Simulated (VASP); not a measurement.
Computed with PBE GGA, VASP's PBE PAW potentials (set 64) (plane waves; VASP).

VASP ran on this input.

File KPOINTS:
```
Regular mesh
0
gamma
  1 1 1
0 0 0
```

**POSCAR**
```
Al35GeN35
9.3865350
  0.5000000167  -0.8660254309   0.0000000000
  0.5000000167   0.8660254309   0.0000000000
  0.0000000000   0.0000000000   1.0674016147
Al N Ge
35 35 1
Direct
  0.2221782242   0.1131998794   0.2496662858
  0.1111402990   0.2215975358   0.9962419345
  0.2230354305   0.1104798083   0.7500157557
  0.1063382510   0.2299389353   0.5033972815
  0.2241446216   0.4456365239   0.2412689924
  0.1111445396   0.5561609737   0.9961350958
  0.2220945616   0.4442517078   0.7469255822
  0.1062293469   0.5424947884   0.5026848830
  0.2221686064   0.7756395935   0.2497220120
  0.1120729561   0.8892605741   0.0010073367
  0.2229927910   0.7788637864   0.7496757635
  0.1115383380   0.8890559034   0.4993182657
  0.5553005738   0.1108593649   0.2498818185
  0.4444319836   0.2216591329   0.9998018661
  0.5559305139   0.1110932634   0.7493685006
  0.4433915314   0.2218939104   0.5000720060
  0.5555613838   0.4451197995   0.2464829415
  0.4462271050   0.5562800802   0.9943647037
  0.5581716761   0.4441444515   0.7507869602
  0.5554236776   0.7767391442   0.2466339247
  0.4444790736   0.8890856986   0.9997096093
  0.5581084547   0.7802777578   0.7508534016
  0.4433679776   0.8877111929   0.5000323472
  0.8900477925   0.1120810171   0.2487356155
  0.7776034659   0.2220015808   0.9998622107
  0.8882512790   0.1106206778   0.7505966546
  0.7768717111   0.2216163051   0.4991198443
  0.8900208044   0.4445447906   0.2485875617
  0.7783174102   0.5553442226   0.9999313602
  0.8883705101   0.4440387860   0.7503477995
  0.7792339868   0.5579666816   0.5005244549
  0.8895231576   0.7780815104   0.2496404724
  0.7783011614   0.8893526303   0.0001446772
  0.8901889764   0.7782948910   0.7500185003
  0.7790734961   0.8875649102   0.5006182604
  0.2210248557   0.1170912638   0.4428090390
  0.1106241697   0.2210482421   0.1875261632
  0.2230665272   0.1103089709   0.9415820274
  0.1102220346   0.2194480003   0.6955517999
  0.1105487392   0.5564616004   0.1872754073
  0.2225549691   0.4445747243   0.9401634171
  0.1103543925   0.5570373947   0.6948875315
  0.2209729667   0.7704361222   0.4427626504
  0.1123660041   0.8895637355   0.1939620324
  0.2230826868   0.7792850651   0.9413126874
  0.1119331242   0.8891662007   0.6908014391
  0.5533448418   0.1097975659   0.4419943597
  0.4445131240   0.2221230832   0.1921163497
  0.5555855267   0.1109805700   0.9419304034
  0.4453344236   0.2225271232   0.6914498312
  0.5570091245   0.4442633248   0.4404827716
  0.4480786912   0.5572427074   0.1845830578
  0.5569239225   0.4431124932   0.9417178072
  0.4497069565   0.5580637181   0.6995095577
  0.5567763018   0.7788153087   0.4406763316
  0.4445084899   0.8888384810   0.1920889498
  0.5570173559   0.7801232058   0.9417958403
  0.4453016360   0.8890406655   0.6913948886
  0.8852123236   0.1078283245   0.4407214315
  0.7774350601   0.2220332674   0.1920124720
  0.8878578997   0.1106681130   0.9417365039
  0.7778224908   0.2220827630   0.6913237384
  0.8850552329   0.4436760061   0.4405243274
  0.7787037722   0.5560372514   0.1919196918
  0.8879308667   0.4435961673   0.9414707212
  0.7791954352   0.5563982762   0.6916586466
  0.8901736357   0.7783263170   0.4416083660
  0.7786237703   0.8892325537   0.1920851952
  0.8896291324   0.7780379380   0.9426051817
  0.7791094778   0.8891432646   0.6917446648
  0.4202433705   0.5429153812   0.4939170369
```

INCAR:
```
# general
SYSTEM     = Al35GeN35
PREC       = Normal
ENCUT      = 400
LREAL      = Auto
LASPH      = T
ISYM       = 0
NELECT     = 283.0

# electronic loop
EDIFF      = 1E-6
NELM       = 100
NELMIN     = 4
ALGO       = Fast
LMAXMIX    = 4

# smearing
ISMEAR     = 0
SIGMA      = 0.05

# functional
GGA        = PE

# spin
ISPIN      = 2
MAGMOM     = 71*0.0423
NUPDOWN    = 3

# output
LWAVE      = T
LCHARG     = F
LORBIT     = 11

# other
LHYPERFINE = T
```

POTCAR, in this order: Al N Ge (PBE.64 set). Program: vasp_gam. Read from the step before: WAVECAR.

Output of the run:

### OSZICAR
```
       N       E                     dE             d eps       ncg     rms          rms(c)
DAV:   1    -0.522846390127E+03   -0.52285E+03   -0.86074E-06   760   0.773E-03    0.282E-03
RMM:   2    -0.522846389829E+03    0.29780E-06   -0.13374E-06   454   0.284E-03    0.171E-03
RMM:   3    -0.522846389810E+03    0.19072E-07   -0.83085E-07   533   0.168E-03    0.941E-04
RMM:   4    -0.522846389815E+03   -0.43092E-08   -0.13075E-07   344   0.775E-04
   1 F= -.52284639E+03 E0= -.52284637E+03  d E =-.459089E-04  mag=     3.0000
```

**OUTCAR**
```
------------------------ aborting loop because EDIFF is reached ----------------------------------------
  FORCE on cell =-STRESS in cart. coord.  units (eV):
  Direction    XX          YY          ZZ          XY          YZ          ZX
  --------------------------------------------------------------------------------------
  Total      -15.7874984    -18.6598572    -27.8984495     -2.7672292     -0.1439845      0.1116373
  in kB      -33.0863968    -39.1060969    -58.4677288     -5.7993762     -0.3017532      0.2339622
  external PRESSURE =     -43.5534075 kB  Pullay stress =       0.0000000 kB
  volume of cell :      764.49
      direct lattice vectors                 reciprocal lattice vectors
     4.693267657 -8.128978018  0.000000000     0.106535582 -0.061508347  0.000000000
     4.693267657  8.128978018  0.000000000     0.106535582  0.061508347  0.000000000
     0.000000000  0.000000000 10.019202616     0.000000000  0.000000000  0.099808342
 POSITION                                       TOTAL-FORCE (eV/Angst)
 -----------------------------------------------------------------------------------
      1.57402     -0.88588      2.50146        -0.002551      0.005867     -0.002883
      1.56163      0.89790      9.98155         0.012945      0.003069      0.007004
      1.56528     -0.91496      7.51456        -0.001537     -0.003356     -0.002002
      1.57824      1.00475      5.04364        -0.000682      0.005962      0.003165
      3.14346      1.80050      2.41732         0.000304     -0.004796      0.002480
      3.13184      3.61753      9.98048         0.002330     -0.012215      0.002688
      3.12734      1.80591      7.48360        -0.005819     -0.003922      0.001931
      3.04464      3.54639      5.03650         0.004181      0.001337      0.009334
      4.68298      4.49915      2.50202        -0.000220      0.006074     -0.015348
      4.69953      6.31774      0.01009         0.011672     -0.009179     -0.005233
      4.70198      4.51866      7.51115        -0.002818     -0.004729      0.008459
      4.69606      6.32042      5.00277        -0.011924      0.000650     -0.001500
      3.12647     -3.61285      2.50362        -0.003305      0.002548     -0.004492
      3.12614     -1.81092     10.01722         0.013782     -0.001007      0.001368
      3.13052     -3.61607      7.50807         0.001942     -0.001020      0.003762
      3.12236     -1.80055      5.01032         0.000371      0.000416     -0.002236
      4.69646     -0.89778      2.46956         0.002066      0.009528     -0.006189
      4.70503      0.89462      9.96274        -0.001324      0.000013      0.009153
      4.70414     -0.92692      7.52229         0.004093      0.002456      0.002949
      6.25220      1.79907      2.47108         0.002351      0.001179     -0.008839
      6.25878      3.61420     10.01629         0.000763      0.000506      0.004978
      6.28140      1.80601      7.52295         0.011273     -0.000625     -0.001686
      6.24711      3.61206      5.00993        -0.001361      0.009134      0.002091
      4.70326     -6.32407      2.49213         0.001862      0.000637     -0.001961
      4.69141     -4.51648     10.01782         0.008558      0.001800     -0.006010
      4.68797     -6.32134      7.52038         0.003250      0.005136      0.009134
      4.68617     -4.51366      5.00078        -0.013214      0.006116     -0.000030
      6.26347     -3.62126      2.49065         0.002797      0.002648     -0.003409
      6.25923     -1.81254     10.01851         0.004701     -0.004873     -0.001956
      6.25335     -3.61196      7.51789        -0.000489     -0.014403      0.007598
      6.27584     -1.79868      5.01486        -0.007507      0.010242     -0.006237
      7.82652     -0.90591      2.50120         0.004926     -0.009690     -0.004011
      7.82675      0.90273      0.00145         0.007381     -0.003294     -0.012405
      7.83064     -0.90958      7.51459         0.002464      0.003006      0.007803
      7.82198      0.88192      5.01580        -0.003724      0.002289     -0.006758
      1.58687     -0.84487      4.43659        -0.007943     -0.000687     -0.005615
      1.55663      0.89763      1.87886         0.001471     -0.000746      0.006312
      1.56462     -0.91660      9.43390         0.002761     -0.002657      0.001369
      1.54723      0.88790      6.96887         0.002038      0.010320     -0.012061
      3.13046      3.62482      1.87635        -0.008360     -0.003636      0.003398
      3.13102      1.80479      9.41969         0.000082     -0.002430     -0.007344
      3.13225      3.63108      6.96222        -0.004365     -0.004644      0.003128
      4.65295      4.46657      4.43613        -0.006055      0.006675      0.002741
      4.70232      6.31782      1.94334         0.004082     -0.010397     -0.005722
      4.70438      4.52136      9.43120         0.005713     -0.005984      0.004645
      4.69843      6.31811      6.92128         0.008722     -0.000880      0.008935
      3.11230     -3.60559      4.42843        -0.015747      0.009171     -0.004215
      3.12870     -1.80780      1.92485        -0.001707     -0.003326     -0.001041
      3.12837     -3.61418      9.43739         0.006160     -0.009291     -0.005193
      3.13445     -1.81120      6.92778        -0.005415      0.009344      0.001306
      4.69924     -0.91651      4.41329        -0.010654      0.002859      0.015189
      4.71824      0.88739      1.84938        -0.001874      0.000036     -0.001153
      4.69344     -0.92517      9.43526         0.014691     -0.004860      0.004069
      4.72974      0.88083      7.00853        -0.003587     -0.008850      0.001342
      6.26829      1.80495      4.41523        -0.009119     -0.004160      0.008891
      6.25775      3.61195      1.92458        -0.001713     -0.000325     -0.000053
      6.27556      1.81362      9.43604         0.010341      0.001544     -0.001192
      6.26243      3.60714      6.92723         0.000979      0.003361      0.006367
      4.66061     -6.31934      4.41568        -0.001692      0.002981     -0.002636
      4.69077     -4.51485      1.92381        -0.003415     -0.007683     -0.010354
      4.68635     -6.31776      9.43545         0.003014      0.002326     -0.002793
      4.69282     -4.51760      6.92651        -0.007156      0.002370      0.005163
      6.23609     -3.58796      4.41370        -0.001217     -0.004277      0.002422
      6.26430     -1.81005      1.92288        -0.003970     -0.006191     -0.002656
      6.24921     -3.61199      9.43279        -0.002022      0.000008      0.004547
      6.26830     -1.81111      6.92987        -0.007420      0.005063      0.006193
      7.83072     -0.90920      4.42456        -0.010809      0.003965      0.002306
      7.82770      0.89914      1.92454         0.004857      0.004214     -0.000344
      7.82681     -0.90712      9.44415         0.014306     -0.008220     -0.005234
      7.82956      0.89446      6.93073        -0.005956      0.000525      0.006060
      4.52036      0.99720      4.94865        -0.006559      0.016979     -0.017490
 -----------------------------------------------------------------------------------
    total drift:                                0.018194     -0.004952     -0.004712
  FREE ENERGIE OF THE ION-ELECTRON SYSTEM (eV)
  ---------------------------------------------------
  free  energy   TOTEN  =      -522.8463898146 eV

  energy  without entropy=     -522.8463439057  energy(sigma->0) =     -522.84636686

 total charge

# of ion       s       p       d       tot
------------------------------------------
    1        0.359   0.428   0.000   0.787
    2        0.360   0.432   0.000   0.792
    3        0.361   0.434   0.000   0.795
    4        0.368   0.384   0.000   0.751
    5        0.374   0.406   0.000   0.780
    6        0.360   0.433   0.000   0.792
    7        0.356   0.427   0.000   0.783
    8        0.367   0.384   0.000   0.751
    9        0.359   0.428   0.000   0.787
   10        0.359   0.430   0.000   0.789
   11        0.361   0.434   0.000   0.794
   12        0.360   0.415   0.000   0.775
   13        0.360   0.431   0.000   0.791
...
```
(Selected blocks of OUTCAR.)

### OUTCAR
```
 val. band max:        8.9822513761   @ k =   0.0000   0.0000   0.0000

 cond. band min:       5.9492896210   @ k =   0.0000   0.0000   0.0000


 Fermi energy:         9.2613752714

 spin component 1

 k-point     1 :       0.0000    0.0000    0.0000
  band No.  band energies     occupation
      1      -9.2045      1.00000
      2      -8.3862      1.00000
      3      -8.3266      1.00000
      4      -8.1148      1.00000
      5      -8.0416      1.00000
      6      -7.9974      1.00000
      7      -7.9831      1.00000
      8      -7.9759      1.00000
      9      -7.8374      1.00000
     10      -7.4913      1.00000
     11      -7.4410      1.00000
     12      -7.3694      1.00000
     13      -7.3652      1.00000
     14      -7.3555      1.00000
     15      -7.3548      1.00000
     16      -7.3502      1.00000
     17      -7.3452      1.00000
     18      -7.3447      1.00000
     19      -7.3362      1.00000
     20      -7.3292      1.00000
     21      -7.1144      1.00000
     22      -7.0598      1.00000
     23      -6.8462      1.00000
     24      -6.7819      1.00000
     25      -6.7693      1.00000
     26      -6.7258      1.00000
     27      -6.7162      1.00000
     28      -6.7125      1.00000
     29      -6.7097      1.00000
     30      -6.6438      1.00000
     31      -6.6340      1.00000
     32      -6.6124      1.00000
     33      -6.6092      1.00000
     34      -6.5947      1.00000
     35      -6.5922      1.00000
     36      -1.0912      1.00000
     37       0.0182      1.00000
     38       0.8116      1.00000
     39       1.0393      1.00000
     40       1.1087      1.00000
     41       1.1174      1.00000
     42       1.1244      1.00000
     43       1.1417      1.00000
     44       1.1690      1.00000
     45       1.1830      1.00000
     46       1.1856      1.00000
     47       1.1869      1.00000
     48       1.1889      1.00000
     49       1.2059      1.00000
...
```

At this cut-off the stress carries a Pulay error, which pulls relaxed volumes low. The cell is charged, with a uniform compensating background.  The supercell is sampled at Γ alone, which is coarse: total energies, pressure and levels can be off, energies of defects by several tenths of an eV.

The cell is a supercell with a defect, built from AlN (wurtzite): Ge_Al-vac_N, charge +1. NUPDOWN = 3 holds it in a high-spin state (quartet), which is an excited state and not the ground state: an empty spin-down level at 5.95 eV lies well below the highest filled spin-up level at 8.98 eV.
